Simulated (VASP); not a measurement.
These are LDA (Ceperley-Alder, Perdew-Zunger), VASP's LDA PAW potentials (set 64) (plane waves; VASP) values and carry that method's errors.

A VASP calculation is set up with these files.

INCAR:
```
SYSTEM = CsZn4P3
PREC = Accurate; ENCUT = 300; LREAL = F
LASPH = T
EDIFF = 1E-6; NELM = 100; ALGO = Normal
LMAXMIX = 4
ISMEAR = -1; SIGMA = 0.1
ISIF = 2
LWAVE = F; LCHARG = F
```

### KPOINTS
```
Automatic mesh
0
Gamma
6 6 3
0 0 0
```

**POSCAR**
```
CsZn4P3
1.0
  3.9566600000   0.0000000000   0.0000000000
  0.0000000000   3.9566600000   0.0000000000
  0.0000000000   0.0000000000  10.1810280000
Cs Zn P
1 4 3
Cartesian
  0.0000000000   0.0000000000   5.0905140000
  1.9783300000   0.0000000000   8.6379913963
  1.9783300000   0.0000000000   1.5430366037
  0.0000000000   1.9783300000   8.6379913963
  0.0000000000   1.9783300000   1.5430366037
  1.9783300000   1.9783300000   7.3985530476
  1.9783300000   1.9783300000   2.7824749524
  0.0000000000   0.0000000000   0.0000000000
```

POTCAR, in this order: Cs_sv Zn P (LDA.64 set). Program: vasp_std.

The run wrote:

OUTCAR:
```
 ion  position               nearest neighbor table
   1  0.000  0.000  0.500-
   2  0.500  0.000  0.848-   6 2.33   6 2.33   8 2.51   8 2.51   4 2.80   4 2.80   4 2.80   4 2.80
  LATTYP: Found a simple tetragonal cell.
 ALAT       =     3.9566600000
 C/A-ratio  =     2.5731369387
 Subroutine PRICEL returns:
 Original cell was already a primitive cell.
 Subroutine GETGRP returns: Found 16 space group operations
The static configuration has the point symmetry D_4h.
The dynamic configuration has the point symmetry D_4h.
 Subroutine INISYM returns: Found 16 space group operations
 Subroutine IBZKPT returns following result:
 Found     20 irreducible k-points:

 Following reciprocal coordinates:
            Coordinates               Weight
  0.000000  0.000000  0.000000      1.000000
  0.166667  0.000000  0.000000      4.000000
  0.333333  0.000000  0.000000      4.000000
  0.500000  0.000000  0.000000      2.000000
  0.166667  0.166667  0.000000      4.000000
  0.333333  0.166667  0.000000      8.000000
  0.500000  0.166667  0.000000      4.000000
  0.333333  0.333333  0.000000      4.000000
  0.500000  0.333333  0.000000      4.000000
  0.500000  0.500000  0.000000      1.000000
  0.000000  0.000000  0.333333      2.000000
  0.166667  0.000000  0.333333      8.000000
  0.333333  0.000000  0.333333      8.000000
  0.500000  0.000000  0.333333      4.000000
  0.166667  0.166667  0.333333      8.000000
  0.333333  0.166667  0.333333     16.000000
  0.500000  0.166667  0.333333      8.000000
  0.333333  0.333333  0.333333      8.000000
  0.500000  0.333333  0.333333      8.000000
  0.500000  0.500000  0.333333      2.000000
   k-points           NKPTS =     20   k-points in BZ     NKDIM =     20   number of bands    NBANDS=     43
   number of dos      NEDOS =    301   number of ions     NIONS =      8
   total plane-waves  NPLWV =  34560
   dimension x,y,z NGX =    24 NGY =   24 NGZ =   60
   dimension x,y,z NGXF=    48 NGYF=   48 NGZF=  120
   ions per type =               1   4   3
   PREC   = accura    normal or accurate (medium, high low for compatibility)
   ISTART =      0    job   : 0-new  1-cont  2-samecut
   ICHARG =      2    charge: 1-file 2-atom 10-const
   ISPIN  =      1    spin polarized calculation?
   LNONCOLLINEAR =      F non collinear calculations
   LSORBIT =      F    spin-orbit coupling
   INIWAV =      1    electr: 0-lowe 1-rand  2-diag
   ENCUT  =  300.0 eV  22.05 Ry    4.70 a.u.   5.59  5.59 14.38*2*pi/ulx,y,z
   NELM   =    100;   NELMIN=  2; NELMDL= -5     # of ELM steps
   EDIFF  = 0.1E-05   stopping-criterion for ELM
   LREAL  =      F    real-space projection
   NLSPLINE    = F    spline interpolate recip. space projectors
   LMAXMIX     =    4 max onsite mixed and CHGCAR
   VOSKOWN=      0    Vosko Wilk Nusair interpolation
   EDIFFG = 0.1E-04   stopping-criterion for IOM
   NSW    =      0    number of steps for IOM
   NBLOCK =      1;   KBLOCK =      1    inner block; outer block
   IBRION =     -1    ionic relax: 0-MD 1-quasi-New 2-CG
   NFREE  =      0    steps in history (QN), initial steepest desc. (CG)
   ISIF   =      2    stress and relaxation
   ISYM   =      2    0-nonsym 1-usesym 2-fastsym
   TEIN   =    0.0    initial temperature
   TEBEG  =    0.0;   TEEND  =   0.0 temperature during run
   SMASS  =  -3.00    Nose mass-parameter (am)
   PSTRESS=    0.0 pullay stress
   NELECT =      72.0000    total number of electrons
   EFERMI =   0.00;   METHOD = LEGACY
   ISMEAR =    -1;   SIGMA  =   0.10  broadening in eV -4-tet -1-fermi 0-gaus
   IALGO  =     38    algorithm
   LDIAG  =      T    sub-space diagonalisation (order eigenvalues)
   IMIX   =      4    mixing-type and parameters
     AMIX     =   0.40;   BMIX     =  1.00
...
```

File OSZICAR:
```
       N       E                     dE             d eps       ncg     rms          rms(c)
DAV:   1     0.423538571993E+03    0.42354E+03   -0.24071E+04  1720   0.134E+03
DAV:   2     0.143387057175E+02   -0.40920E+03   -0.39864E+03  1755   0.333E+02
DAV:   3    -0.301770242551E+02   -0.44516E+02   -0.44093E+02  1943   0.114E+02
DAV:   4    -0.315800276823E+02   -0.14030E+01   -0.14001E+01  2034   0.196E+01
DAV:   5    -0.315972756122E+02   -0.17248E-01   -0.17241E-01  2013   0.232E+00    0.124E+01
DAV:   6    -0.290949764977E+02    0.25023E+01   -0.80351E+00  2274   0.482E+01    0.971E+00
DAV:   7    -0.291415626884E+02   -0.46586E-01   -0.43432E+00  1851   0.110E+01    0.450E+00
DAV:   8    -0.290977764257E+02    0.43786E-01   -0.19708E-01  2201   0.305E+00    0.153E+00
DAV:   9    -0.290926161851E+02    0.51602E-02   -0.46324E-02  2090   0.233E+00    0.304E-01
DAV:  10    -0.290926013836E+02    0.14802E-04   -0.26128E-03  1997   0.359E-01    0.206E-01
DAV:  11    -0.290925649841E+02    0.36399E-04   -0.90601E-04  2066   0.135E-01    0.618E-02
DAV:  12    -0.290925461548E+02    0.18829E-04   -0.12117E-04  2093   0.829E-02    0.347E-02
DAV:  13    -0.290925460761E+02    0.78697E-07   -0.26883E-05  1911   0.204E-02    0.188E-02
DAV:  14    -0.290925455180E+02    0.55815E-06   -0.24100E-06  1495   0.118E-02
   1 F= -.29092546E+02 E0= -.29084049E+02  d E =-.169923E-01
```

File OUTCAR:
```
------------------------ aborting loop because EDIFF is reached ----------------------------------------
  FORCE on cell =-STRESS in cart. coord.  units (eV):
  Direction    XX          YY          ZZ          XY          YZ          ZX
  --------------------------------------------------------------------------------------
  Total        1.5405501      1.5405501      0.5888172      0.0000000      0.0000000     -0.0000000
  in kB       15.4859303     15.4859303      5.9189128      0.0000000      0.0000000     -0.0000000
  external PRESSURE =      12.2969244 kB  Pullay stress =       0.0000000 kB
  volume of cell :      159.39
      direct lattice vectors                 reciprocal lattice vectors
     3.956660000  0.000000000  0.000000000     0.252738421  0.000000000  0.000000000
     0.000000000  3.956660000  0.000000000     0.000000000  0.252738421  0.000000000
     0.000000000  0.000000000 10.181028000     0.000000000  0.000000000  0.098221908
 POSITION                                       TOTAL-FORCE (eV/Angst)
 -----------------------------------------------------------------------------------
      0.00000      0.00000      5.09051         0.000000     -0.000000      0.000000
      1.97833      0.00000      8.63799         0.000000     -0.000000      0.207090
      1.97833      0.00000      1.54304         0.000000     -0.000000     -0.207090
      0.00000      1.97833      8.63799         0.000000     -0.000000      0.207090
      0.00000      1.97833      1.54304         0.000000     -0.000000     -0.207090
      1.97833      1.97833      7.39855         0.000000      0.000000     -0.555411
      1.97833      1.97833      2.78247        -0.000000      0.000000      0.555411
      0.00000      0.00000      0.00000         0.000000     -0.000000      0.000000
 -----------------------------------------------------------------------------------
    total drift:                                0.000000      0.000000      0.000000
  FREE ENERGIE OF THE ION-ELECTRON SYSTEM (eV)
  ---------------------------------------------------
  free  energy   TOTEN  =       -29.0925455180 eV

  energy  without entropy=      -29.0755532660  energy(sigma->0) =      -29.08404939
```
(Selected blocks of OUTCAR.)

At this cut-off the stress carries a Pulay error, which pulls relaxed volumes low.

The structure comes from a computed database's CsZn4P3 entry, with its cell scaled, so the pressure and forces aren't those of the entry's own cell; how it stands against other phases isn't given here. The cell was not relaxed at this level. The run is one of a series of settings (KPOINTS 6×6×3 Γ-centred mesh against the base run), some of them coarse on purpose.
